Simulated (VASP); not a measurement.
Calculation: HSE06 screened hybrid, VASP's PBE PAW potentials (set 64) (plane waves; VASP).

Input for VASP

File KPOINTS:
```
Automatic mesh
0
Gamma
9 9 9
0 0 0
```

**POSCAR**
```
BP
1
    0.0000000000     2.2275470000     2.2275470000
    2.2275470000     0.0000000000     2.2275470000
    2.2275470000     2.2275470000     0.0000000000
B P
1 1
Direct
  0.0000000000   0.0000000000   0.0000000000
  0.2500000000   0.2500000000   0.2500000000
```

INCAR:
```
! general
SYSTEM   = BP
PREC     = Accurate
ENCUT    = 400
LREAL    = .FALSE.
LASPH    = .TRUE.
ISYM     = 3

! electronic loop
EDIFF    = 1E-6
NELM     = 100
ALGO     = Normal

! smearing
ISMEAR   = 0
SIGMA    = 0.01

! functional
GGA      = PE
LHFCALC  = .TRUE.
AEXX     = 0.25
HFSCREEN = 0.2
PRECFOCK = Fast

! ions
ISIF     = 2

! output
LWAVE    = .FALSE.
LCHARG   = .FALSE.
```

POTCAR, in this order: B P (PBE.64 set). Program: vasp_std.

At this cut-off the stress carries a Pulay error, which pulls relaxed volumes low.

Problem. What does the run give for the energy per atom (σ→0), pressure?

Solution. 
```json
{
  "energy per atom (σ→0)": "-7.424 eV/atom",
  "pressure": "8.09 GPa"
}
```

**OSZICAR**
```
...
DAV:  12    -0.148488352341E+02    0.42867E-04   -0.13199E-04   728   0.895E-02    0.230E-01
DAV:  13    -0.148488320465E+02    0.31876E-05   -0.41578E-05   720   0.516E-02    0.134E-01
DAV:  14    -0.148488375399E+02   -0.54934E-05   -0.14152E-05   696   0.310E-02    0.761E-02
DAV:  15    -0.148488418796E+02   -0.43397E-05   -0.40706E-06   704   0.181E-02    0.432E-02
DAV:  16    -0.148488442460E+02   -0.23664E-05   -0.13834E-06   616   0.112E-02    0.246E-02
DAV:  17    -0.148488453767E+02   -0.11306E-05   -0.53199E-07   336   0.728E-03    0.140E-02
DAV:  18    -0.148488459335E+02   -0.55679E-06   -0.23507E-07   336   0.485E-03
   1 F= -.14848846E+02 E0= -.14848846E+02  d E =-.255391E-98
```

The structure is zincblende BP from a computed database's entry, with the cell rescaled to a compressed volume, hence the large positive pressure; how it stands against other phases isn't given here. The cell was not relaxed at this level. The run is one of a series of settings (KPOINTS 9×9×9 Γ-centred mesh against the base run), some of them coarse on purpose.
